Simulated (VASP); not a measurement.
Here is a VASP 6.6.1 calculation.

File INCAR:

```
SYSTEM = TiRhO3
PREC     = Accurate       ! precision mode
ENCUT    = 600            ! plane-wave cutoff, eV
EDIFF    = 1E-6           ! SCF threshold, eV
ISMEAR   = -1             ! smearing method
SIGMA    = 0.05           ! smearing width, eV
LREAL    = .FALSE.        ! projectors in reciprocal space
LASPH    = .TRUE.         ! aspherical terms in the spheres
NELM     = 100            ! most SCF steps
ALGO     = Fast           ! electronic algorithm
ISIF     = 3              ! what is computed and relaxed
LWAVE    = .FALSE.        ! write WAVECAR
LCHARG   = .FALSE.        ! write CHGCAR
IBRION   = 2              ! ionic algorithm
NSW      = 60             ! ionic steps
EDIFFG   = -0.01          ! ionic threshold
```

Contents of KPOINTS:

```
regular mesh
0
G
  5 5 5
  0 0 0
```

POSCAR

```
TiRhO3
1.0
    3.8654600000      0.0000000000      0.0000000000
    0.0000000000      3.8654600000      0.0000000000
    0.0000000000      0.0000000000      3.8654600000
Ti Rh O
1 1 3
Direct
    0.0000000000      0.0000000000      0.0000000000
    0.5000000000      0.5000000000      0.5000000000
    0.0000000000      0.5000000000      0.5000000000
    0.5000000000      0.0000000000      0.5000000000
    0.5000000000      0.5000000000      0.0000000000
```

Potentials or basis: VASP PAW LDA potentials, release 64 (Ti_sv, Rh_pv, O).

Command:

```sh
$ cat potpaw_LDA.64/Ti_sv/POTCAR potpaw_LDA.64/Rh_pv/POTCAR potpaw_LDA.64/O/POTCAR > POTCAR
$ mpirun -np 1 vasp_std > vasp.out
```

**Question.** Estimate the relaxed cell.

**Answer.** a = 3.774 Å, b = 3.774 Å, c = 3.774 Å, α = 90.00°, β = 90.00°, γ = 90.00°.

**Question.** Estimate the relaxed volume.

**Answer.** 10.75 Å³/atom.

Final structure:
```xyz
5
Lattice="3.7737 0.0000 0.0000 0.0000 3.7737 0.0000 0.0000 0.0000 3.7737" Properties=species:S:1:pos:R:3 pbc="T T T"
Ti    0.0000    0.0000    0.0000
Rh    1.8869    1.8869    1.8869
O     0.0000    1.8869    1.8869
O     1.8869    0.0000    1.8869
O     1.8869    1.8869    0.0000
```

Caveat: an odd number of electrons without spin polarisation forces a metal; a magnetic or distorted state may lie lower.

Cost: the LDA cell relaxation behind this (5 atoms in its input) took 1.7 min of wall time on one MPI rank of Intel Xeon Platinum 8488C (Sapphire Rapids). The host was shared with other jobs, which can slow a run.
